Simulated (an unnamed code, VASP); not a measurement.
# Cross-check of AsH (honeycomb As sheet capped with H on both sides) between VASP and the unnamed code

Wanted: the spread between two codes on one cell, functional and k mesh. The structure shown is the end of the unnamed-code relaxation below.

Method: plane waves, with VASP 6.6.1 beside it; PBE, in the unnamed code.

**1. Set-up**

The cell holds 4 atoms: 2 As and 2 H. Cell: a = 4.635 Å, b = 4.635 Å, c = 16.150 Å, α = 90.0°, β = 90.0°, γ = 120.0°. As first built, before any earlier steps moved the atoms or strained the cell (in the runner's words): own sheet built from covalent radii; start for a relaxation. Vacuum lies along c.

**2. The unnamed code: relaxation, PBE**

The unnamed code runs on its PAW soft_1 files.

This run makes the geometry at which the two programs are then compared.

Input file input.yaml:

```yaml
crystal:
  lattice:
    - [4.6353708661, -3.068e-07, 0.0]
    - [-2.3176851673, 4.0143490795, 0.0]
    - [0.0, 0.0, 16.15]
  atoms:
    - { symbol: As, position: [0.3333333333, 0.6666666667, 0.4995637806] }
    - { symbol: As, position: [0.6666666667, 0.3333333333, 0.5004362194] }
    - { symbol: H, position: [0.3333333333, 0.6666666667, 0.5943999626] }
    - { symbol: H, position: [0.6666666667, 0.3333333333, 0.4056000374] }
kpoints:
  mp_grid: { grid: [6, 6, 1] }
scf:
  occupations: { method: fermi_dirac, width: 0.05 }
  max_iter: 100
  lower_state_search: "off"
hamiltonian:
  xc: pbe
  pseudopotentials: { kind: paw, paw: { folder: soft_1 } }
relax:
  adjacent_minimum: "off"
  f_tol: 0.01
  max_steps: 60
  cell: { fix: [c, alpha, beta] }
```

Started as:

```console
$ dft run input.yaml --threads 4 --pin off --max-ram 10240MiB --backend cpu --events-out ev --progress --plain --runs-dir out
```

Numbers of over 12 decimals in the logs are rounded to 6 here.

Output:

```text
Engine: dft, aarch64-unknown-linux-gnu
Pseudopotentials: kind: paw
Pseudopotential: As, paw, valence charge 15, recommended cutoff 420 eV (normal), soft_1/As.paw
Pseudopotential: H, paw, valence charge 1, recommended cutoff 420 eV (normal), soft_1/H.paw
Functional definition: PBE
  parameter kappa = 0.804
  parameter beta = 0.066725
  exchange = pbe_x(kappa = kappa, mu = beta*pi^2/3)
  correlation = pbe_c(beta = beta)
Crystal: 4 atoms, lattice volume = 300.519 Å³
Basis set: ecut = 420 eV, 5891 PW (Γ), exchange–correlation on 64×64×216 points (8 copies of the dense FFT grid, shifted against one another)
Bands: 20, of which v1, the nominal top of the filled ones, is band 16 counted from 1 (15 counted from 0)
Symmetry: 12 space group operations
Space group: P-3m1 (ITA 164), of the structure as read, at distance tolerance 6.7e-5 Å
k-points: 7 of 36
Non-local potential: As, projectors of the file, l = 0: 2, l = 1: 2, l = 2: 3, l = 3: 1
Non-local potential: H, projectors of the file, l = 0: 2, l = 1: 1
PAW form: soft (Blöchl's): semilocal exchange-correlation on the pseudo side does not see the compensation charge
PAW one-centre angular grid: As, 590 points (default); XC on 64 Gauss nodes
PAW one-centre angular grid: H, 110 points (default); XC on 64 Gauss nodes
Initial density: superposition of atomic densities (neutral atoms: chi_scale 0, normalization atom)
Initial wavefunctions: pseudopotential atomic-orbital guess
Functional: x = pbe(κ = 0.804, μ = 0.219515), c = pbe(β = 0.066725)
SCF iter   1: F=—  HF=-9743.956301 eV  |F-HF|=—  |Δ(HF+E_count)|=         —  Δρ=2.37e-2  dr2=1.42e0  ethr=3.10e-3  ⟨swp⟩=6.7  Hψ=736  notcnv=0
preconditioner: auto → LDOS  [metal: Δε(μ)=0.000 eV  Ē_g=8.184 eV  σ=0.050 eV  W_gap=0.00  n_scr=38 (ndim 8)  ℏωp=6.7 eV  f_vac=0.692  D(μ)=1.11/eV (n_scr^D=4)  β→1.0]
SCF iter   2: F=—  HF=-9743.563194 eV  |F-HF|=—  |Δ(HF+E_count)|=   3.93e-1  Δρ=8.20e-3  dr2=2.16e-1  ethr=3.10e-3  ⟨swp⟩=3.6  Hψ=291  notcnv=0
SCF iter   3: F=—  HF=-9743.486473 eV  |F-HF|=—  |Δ(HF+E_count)|=   7.67e-2  Δρ=1.69e-3  dr2=1.06e-2  ethr=6.76e-4  ⟨swp⟩=3.6  Hψ=232  notcnv=0
SCF iter   4: F=—  HF=-9743.484389 eV  |F-HF|=—  |Δ(HF+E_count)|=   2.08e-3  Δρ=2.79e-4  dr2=2.08e-4  ethr=3.32e-5  ⟨swp⟩=2.1  Hψ=253  notcnv=0
SCF iter   5: F=—  HF=-9743.484688 eV  |F-HF|=—  |Δ(HF+E_count)|=   2.99e-4  Δρ=6.34e-5  dr2=9.19e-6  ethr=6.49e-7  ⟨swp⟩=2.0  Hψ=269  notcnv=0
SCF iter   6: F=—  HF=-9743.484706 eV  |F-HF|=—  |Δ(HF+E_count)|=   1.85e-5  Δρ=2.10e-5  dr2=1.10e-6  ethr=2.87e-8  ⟨swp⟩=2.0  Hψ=253  notcnv=0
SCF iter   7: F=-9743.484707 eV  HF=-9743.484707 eV  |F-HF|=1.45e-7  |Δ(HF+E_count)|=   1.10e-6  Δρ=4.03e-6  dr2=4.60e-8  ethr=3.13e-10  ⟨swp⟩=3.0  Hψ=580  notcnv=0
SCF 1 converged in 7 iterations: F = -9743.484707 eV  dr2 = 4.60e-8
  greatest PAW one-centre occupation: 0.999 electrons in one spin orbital (limit 2), on the As atom at site 1 (counted from 0), in its partial waves of l = 2
relax step   1: F+E_penalty+E_count = -9743.48470731 eV  Δ(F+E_penalty+E_count) = +0.000e0 eV  max|allowed force component| = 2.320e-3 eV/Å  Δτ_max = 0.0000 Å  P = +0.031 GPa  Ω = 300.519 Å³  fix = [c, alpha, beta]  reactions: c +0.002 GPa  (7 SCF iters, dr2 threshold 1.00e-7 eV, accepted)
Initial density: handed on by an earlier stage of this run
Initial wavefunctions: pseudopotential atomic-orbital guess (no wavefunctions were taken with the density)
iter 1 solved again at ethr=8.51e-8 eV; its pass at ethr=3.10e-3 eV (dr2=2.72e-5 eV) is discarded
SCF iter   1: F=—  HF=-9743.484682 eV  |F-HF|=—  |Δ(HF+E_count)|=         —  Δρ=4.02e-6  dr2=4.35e-8  ethr=8.51e-8  ⟨swp⟩=3.1  Hψ=1093  notcnv=0
preconditioner: auto → LDOS  [insulator: Δε(μ)=1.614 eV  Ē_g=9.172 eV  σ=0.050 eV  W_gap=0.50  n_scr=38 (ndim 8)  ℏωp=7.4 eV  f_vac=0.725  D(μ)=1.11/eV (n_scr^D=4)  ε∞_Penn≈1.7  β→1.0]
SCF iter   2: F=—  HF=-9743.484707 eV  |F-HF|=—  |Δ(HF+E_count)|=   2.51e-5  Δρ=1.04e-6  dr2=3.16e-9  ethr=1.36e-10  ⟨swp⟩=2.3  Hψ=256  notcnv=0
SCF iter   3: F=—  HF=-9743.484707 eV  |F-HF|=—  |Δ(HF+E_count)|=   1.68e-8  Δρ=4.23e-7  dr2=5.47e-10  ethr=9.87e-12  ⟨swp⟩=2.9  Hψ=250  notcnv=0
SCF iter   4: F=-9743.484707 eV  HF=-9743.484707 eV  |F-HF|=2.40e-10  |Δ(HF+E_count)|=   1.31e-9  Δρ=5.90e-8  dr2=9.06e-12  ethr=1.00e-12  ⟨swp⟩=3.0  Hψ=627  notcnv=0
SCF 2 converged in 4 iterations: F = -9743.484707 eV  dr2 = 9.06e-12
relax step   2: F+E_penalty+E_count = -9743.48470732 eV  Δ(F+E_penalty+E_count) = -1.177e-8 eV  max|allowed force component| = 2.311e-3 eV/Å  Δτ_max = 0.0000 Å  P = +0.031 GPa  Ω = 300.519 Å³  fix = [c, alpha, beta]  reactions: c +0.002 GPa  stress off target by 4.52e-2 GPa on what of the cell is left free  SCF on the basis re-selected at this cell (its energy is not comparable with the rows above)  (4 SCF iters)
basis re-selected at this cell: Δ(F+E_penalty+E_count) = -1.177e-8 eV, ΔP = +0.000 GPa vs the last step (what re-selecting the basis moved, of the pressure what is left beyond the Pulay correction that the steps carried, after the strain that the cell walked since its last selection, with what the two solves' SCF thresholds leave and, on support functions, any second-order correction that the steps lacked; it is no m [...]
SCF converged after 4 iterations
Free energy (F): -9743.484707 eV
Harris-Foulkes:  -9743.484707 eV  (|F-HF|=2.40e-10)
Internal energy: -9743.476987 eV  (E = F + TS)
E sigma→0 (E₀):  -9743.480847 eV
Entropy (-TS):   -0.007720 eV (-1.930 meV/atom)
Fermi energy:    -1.109762 eV
--- Per-component energies (eV) ---
  E_band       = -848.774131
  E_kinetic    = 217.681566
  E_local      = -14669.595967  (includes V_loc(G=0)·N_el)
  E_nonlocal   = -784.548074
  E_hartree    = 7390.627271
  E_xc         = -156.549687
  E_vxc        = -167.487984  (∫ρ·V_xc dr)
  E_paw        = -4027.960825  (= ΣΔE_a)
  E_vpaw       = -226.076177  (= ΣTr[D̂ρ^β])
  E_aug_tail   = -0.001885  (compensation charges beyond the density's cutoff)
  E_ewald      = 2286.870614
  E_smearing   = -0.007720  (= −TS)
  E_closure    = 0.000000  (closes the sum)
  Σ components = -9743.484707   (vs F -9743.484707, Δ=0.00e0)
--- Forces (eV/Å), atoms counted from 1 ---
  atom   1  As    -0.00000000    -0.00000000     0.00231146
  atom   2  As     0.00000000     0.00000000    -0.00231146
  atom   3  H     -0.00000000    -0.00000000     0.00139380
  atom   4  H      0.00000000     0.00000000    -0.00139380
  max |Σ_I F_I| component: 4.34e-19 eV/Å
--- Stress (GPa, compression-positive) ---
        0.045237       0.000000       0.000000
        0.000000       0.045237      -0.000000
        0.000000      -0.000000       0.002436
  P = ⅓ Tr σ = 0.0310 GPa (0.310 kbar)
--- Relaxed structure (1 steps of the walk, 1 accepted, 1 SCFs on fresh bases) ---
  F+E_penalty+E_count = -9743.48470732 eV   max|allowed force component| = 2.311e-3 eV/Å   (the final SCF, on the basis selected at the relaxed cell)
  cell:  # Å, volume = 300.5191 Å³
    - [4.635371, -3.0683083375402127e-7, 0.0]
    - [-2.317685, 4.014349, 0.0]
    - [0.0, 0.0, 16.15]
  atoms:
    - { symbol: As, position: [0.333333, 0.666667, 0.499564] }
    - { symbol: As, position: [0.666667, 0.333333, 0.500436] }
    - { symbol: H, position: [0.333333, 0.666667, 0.5943999626] }
    - { symbol: H, position: [0.666667, 0.333333, 0.405600] }
```

Wall time 1.2 s (4 threads of Arm Neoverse V2, shared host); peak memory 0.51 GiB.

**3. VASP: single point, PBE**

The same cell, functional, mesh and smearing now go to VASP, with its own data sets.

Lines of VASP's logs that name or quote its potential files are left out.

Input file INCAR:

```
SYSTEM = AsH
PREC = Accurate
ENCUT = 500
EDIFF = 1E-06
NELM = 120
ISMEAR = -1
SIGMA = 0.05
LREAL = .FALSE.
ALGO = Normal
GGA = PE
NBANDS = 12
LORBIT = 11
LWAVE = .FALSE.
LCHARG = .FALSE.
ISIF = 2
LASPH = .TRUE.
GGA_COMPAT = .FALSE.
```

Input file POSCAR:

```
AsH
1.0
    4.6353708662     -0.0000003068      0.0000000000
   -2.3176851674      4.0143490795      0.0000000000
    0.0000000000      0.0000000000     16.1500000000
As H
2 2
Direct
    0.3333333333      0.6666666667      0.4995637806
    0.6666666667      0.3333333333      0.5004362194
    0.3333333333      0.6666666667      0.5943999626
    0.6666666667      0.3333333333      0.4056000374
```

Input file KPOINTS:

```
Automatic mesh
0
Gamma
6 6 1
0 0 0
```

PAW data sets: As and H (PBE family, release 64).

Started as:

```console
$ mpirun -np 1 vasp_std
```

Output:

```text
[banner, memory and clock lines left out]
running    1 mpi-ranks, on    1 nodes
 distrk:  each k-point on    1 cores,    1 groups
 distr:  one band on    1 cores,    1 groups

 POSCAR found type information on POSCAR AsH
 POSCAR found :  2 types and       4 ions
 LDA part: xc-table for (Slater+PW92), standard interpolation
 POSCAR, INCAR and KPOINTS ok, starting setup
 FFT: planning ... GRIDC
 FFT: planning ... GRID_SOFT
 FFT: planning ... GRID
 WAVECAR not read
 entering main loop
       N       E                     dE             d eps       ncg     rms          rms(c)
DAV:   1     0.653647702943E+02    0.65365E+02   -0.32309E+03   168   0.620E+02
DAV:   2    -0.693917768490E+01   -0.72304E+02   -0.66354E+02   268   0.111E+02
DAV:   3    -0.158833645290E+02   -0.89442E+01   -0.88373E+01   220   0.472E+01
DAV:   4    -0.160450361873E+02   -0.16167E+00   -0.16016E+00   204   0.750E+00
DAV:   5    -0.160476180500E+02   -0.25819E-02   -0.25814E-02   224   0.947E-01    0.542E+00
DAV:   6    -0.157124292358E+02    0.33519E+00   -0.21004E-01   192   0.282E+00    0.290E+00
DAV:   7    -0.155612708297E+02    0.15116E+00   -0.40295E-01   220   0.381E+00    0.425E-01
DAV:   8    -0.155550731257E+02    0.61977E-02   -0.27348E-02   224   0.110E+00    0.269E-01
DAV:   9    -0.155511034662E+02    0.39697E-02   -0.52066E-03   244   0.366E-01    0.962E-02
DAV:  10    -0.155499489992E+02    0.11545E-02   -0.91973E-04   220   0.170E-01    0.523E-02
DAV:  11    -0.155493515796E+02    0.59742E-03   -0.86530E-04   188   0.148E-01    0.345E-02
DAV:  12    -0.155499568242E+02   -0.60524E-03   -0.21874E-04   176   0.976E-02    0.207E-02
DAV:  13    -0.155500134153E+02   -0.56591E-04   -0.12226E-04   200   0.536E-02    0.118E-02
DAV:  14    -0.155502682677E+02   -0.25485E-03   -0.65553E-05   208   0.388E-02    0.114E-02
DAV:  15    -0.155505993853E+02   -0.33112E-03   -0.61789E-05   196   0.349E-02    0.437E-03
DAV:  16    -0.155506454769E+02   -0.46092E-04   -0.29280E-06   224   0.979E-03    0.357E-03
DAV:  17    -0.155507122052E+02   -0.66728E-04   -0.68730E-06   196   0.109E-02    0.200E-03
DAV:  18    -0.155507200598E+02   -0.78545E-05   -0.35857E-07   204   0.336E-03    0.639E-04
DAV:  19    -0.155507264319E+02   -0.63722E-05   -0.45648E-07   188   0.296E-03    0.685E-04
DAV:  20    -0.155507269637E+02   -0.53177E-06   -0.34570E-08   200   0.121E-03
   1 F= -.15550727E+02 E0= -.15546865E+02  d E =-.772329E-02
```

From OUTCAR (step 3):

```text
ion  position               nearest neighbor table
   1  0.333  0.667  0.500-   3 1.53   2 2.68   2 2.68   2 2.68
   2  0.667  0.333  0.500-   4 1.53   1 2.68   1 2.68   1 2.68
   3  0.333  0.667  0.594-   1 1.53
   4  0.667  0.333  0.406-   2 1.53

  LATTYP: Found a hexagonal cell.
 ALAT       =     4.6353708662
 C/A-ratio  =     3.4840793684

 Subroutine GETGRP returns: Found 12 space group operations
 (whereof 12 operations were pure point group operations)

The static configuration has the point symmetry D_3d.

 Found      7 irreducible k-points:

   k-points           NKPTS =      7   k-points in BZ     NKDIM =      7   number of bands    NBANDS=     12

   dimension x,y,z NGX =    36 NGY =   36 NGZ =  120
   dimension x,y,z NGXF=    72 NGYF=   72 NGZF=  240

   ENCUT  =  500.0 eV  36.75 Ry    6.06 a.u.   8.45  8.45 29.45*2*pi/ulx,y,z

   NELECT =      12.0000    total number of electrons

 k-points in reciprocal lattice and weights: Automatic mesh
   0.00000000  0.00000000  0.00000000       0.028
   0.16666667  0.00000000  0.00000000       0.167
   0.33333333  0.00000000  0.00000000       0.167
   0.50000000  0.00000000  0.00000000       0.083
   0.16666667  0.16666667  0.00000000       0.167
   0.33333333  0.16666667  0.00000000       0.333
   0.33333333  0.33333333  0.00000000       0.056

 average (electrostatic) potential at core
       1 -57.5423       2 -57.5423       3 -40.1876       4 -40.1876

 E-fermi :  -1.7954

 k-point     1 :       0.0000    0.0000    0.0000
  band No.  band energies     occupation
    ...
      2     -11.3443      2.00000
      3      -7.2649      2.00000
      4      -5.6225      2.00000
      5      -5.5853      2.00000
      6      -5.5853      2.00000
      7      -1.3019      0.00010
      8      -1.3019      0.00010
      9      -0.1315      0.00000
     10       1.0715      0.00000
     11       1.6368      0.00000
    ...

 k-point     2 :       0.1667    0.0000    0.0000
  band No.  band energies     occupation
    ...
      2     -11.7596      2.00000
      3      -7.4487      2.00000
      4      -5.8330      2.00000
      5      -5.7771      2.00000
      6      -4.9660      2.00000
      7      -1.3122      0.00013
      8      -0.6549      0.00000
      9       0.0089      0.00000
     10       1.2948      0.00000
     11       1.8677      0.00000
    ...

 k-point     3 :       0.3333    0.0000    0.0000
  band No.  band energies     occupation
    ...
      2     -12.6832      2.00000
      3      -7.4056      2.00000
      4      -6.2225      2.00000
      5      -6.1624      2.00000
      6      -4.3870      2.00000
      7      -0.5076      0.00000
      8       0.3219      0.00000
      9       0.7920      0.00000
     10       1.8455      0.00000
     11       2.1566      0.00000
    ...

  Total        0.0973353      0.0973353      0.2114774      0.0000000      0.0000000      0.0000000
  in kB        0.5189300      0.5189300      1.1274630      0.0000000      0.0000000      0.0000000
  external PRESSURE =       0.7217743 kB  Pullay stress =       0.0000000 kB

  energy-cutoff  :      500.00
  volume of cell :      300.52
      direct lattice vectors                 reciprocal lattice vectors
     4.635370866 -0.000000307  0.000000000     0.215732477  0.124553185  0.000000000
    -2.317685167  4.014349079  0.000000000     0.000000016  0.249106398  0.000000000
     0.000000000  0.000000000 16.150000000     0.000000000  0.000000000  0.061919505

 POSITION                                       TOTAL-FORCE (eV/Angst)
 -----------------------------------------------------------------------------------
      0.00000      2.67623      8.06796        -0.000000      0.000000     -0.083734
      2.31769      1.33812      8.08204        -0.000000     -0.000000      0.083734
      0.00000      2.67623      9.59956         0.000000      0.000000      0.079668
      2.31769      1.33812      6.55044         0.000000     -0.000000     -0.079668
 -----------------------------------------------------------------------------------
    total drift:                               -0.000000      0.000000      0.000000

  FREE ENERGIE OF THE ION-ELECTRON SYSTEM (eV)
  ---------------------------------------------------
  free  energy   TOTEN  =       -15.5507269637 eV

  energy  without entropy=      -15.5430036762  energy(sigma->0) =      -15.54686532

 total charge
# of ion       s       p       d       tot
------------------------------------------
    1        1.294   1.394   0.047   2.735
    2        1.294   1.394   0.047   2.735
    3        0.542   0.017   0.000   0.559
    4        0.542   0.017   0.000   0.559
--------------------------------------------------
tot          3.672   2.822   0.094   6.587

[... 3 further parts left out ...]
```

**4. Comparison**

Known differences besides the potentials themselves: the data sets hold 32 valence electrons in the unnamed code (on its PAW soft_1 files) and 12 in VASP; the cutoff is 420 eV in the unnamed code and 500 eV in VASP; the unnamed code's pressure holds a Pulay correction, VASP's none. Total energies have different zeros and are not compared.

Compared:

| quantity | unnamed code | VASP | difference |
| --- | --- | --- | --- |
| pressure (GPa) | 0.03 | 0.07 | -0.04 |

Forces (eV/Å; atoms numbered as in POSCAR):

| atom | unnamed code x, y, z | VASP x, y, z |
| --- | --- | --- |
| As1 | 0.000, 0.000, 0.002 | 0.000, 0.000, -0.084 |
| As2 | 0.000, 0.000, -0.002 | 0.000, 0.000, 0.084 |
| H3 | 0.000, 0.000, 0.001 | 0.000, 0.000, 0.080 |
| H4 | 0.000, 0.000, -0.001 | 0.000, 0.000, -0.080 |

The forces differ by 47 meV/Å r.m.s., where the r.m.s. force is 0.001 eV/Å in the unnamed code and 0.047 eV/Å in VASP: the atoms lie near their places of rest in the unnamed code, so a percentage would say little (all taken over all components). Where the cell holds vacuum, a pressure given here is an average over it and none of the material.

**5. What came out**

| Property | Result |
| --- | --- |
| r.m.s. force difference (single point, PBE) | 47 meV/Å |

The r.m.s. force difference is 47 meV/Å (single point, PBE), beyond the 12 meV/Å picked in this series as the mark of a large difference. The data sets hold unlike numbers of valence electrons (32 in the unnamed code and 12 in VASP), so part of the differences may come from the potentials. What causes the difference of the single point, PBE pair stays open here. Such differences can come from data sets, numerical settings and the points named under the comparisons, not from the functional's error against experiment.

[Lines on the potential files, build, host, timing and source positions are cut from VASP's logs without a mark.]

[Logs are printed without paths, hosts, clocks, repeated set-up lines and the standing remarks that a program may print on its own settings, such as how far it seeks lower states.]

[Hosts, paths, dates, database ids (printed as entryN), source tags and the programs' standing remarks are cut or masked in the printed files.]

[VASP runs that did not converge can be left out without a line of their own.]
